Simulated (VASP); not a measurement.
Input of a VASP 6.6.1 run:

Contents of INCAR:

```
SYSTEM = PtF2
  PREC = Accurate
  ENCUT = 520
  EDIFF = 1E-7
  ISMEAR = 0
  SIGMA = 0.05
  LREAL = .FALSE.
  LASPH = .TRUE.
  NELM = 100
  ALGO = Normal
  ISIF = 2
  LWAVE = .FALSE.
  LCHARG = .FALSE.
  ISPIN = 2
  MAGMOM = 0.5 0 0
  LORBIT = 11
  NUPDOWN = 1
  LMAXMIX = 4
  GGA = PE
```

File KPOINTS:

```
regular mesh
0
G
  6 6 6
  0 0 0
```

The input POSCAR:

```
PtF2
1.0
    0.0000000000      2.5525506100      2.5525506100
    2.5525506100      0.0000000000      2.5525506100
    2.5525506100      2.5525506100      0.0000000000
Pt F
1 2
Direct
    0.0000000000      0.0000000000      0.0000000000
    0.2500000000      0.2500000000      0.2500000000
    0.7500000000      0.7500000000      0.7500000000
```

Potentials or basis: VASP PAW PBE potentials, release 64 (Pt, F).

The run is started by

```console
$ cat potpaw_PBE.64/Pt/POTCAR potpaw_PBE.64/F/POTCAR > POTCAR
$ mpirun -np 1 vasp_std > vasp.out
```

What does it give for the pressure?

36.0 GPa.

Caveat: the pressure on the cell as given is tens of GPa; the total moment is fixed, so each spin has its own Fermi level. The run has no spin-orbit coupling, so splittings on Pt are missing.

The PBE single point behind this (3 atoms in its input) took 20 s of wall time on one MPI rank of AMD EPYC 7R43 (Zen 3). The host was shared with other jobs, which can slow a run.
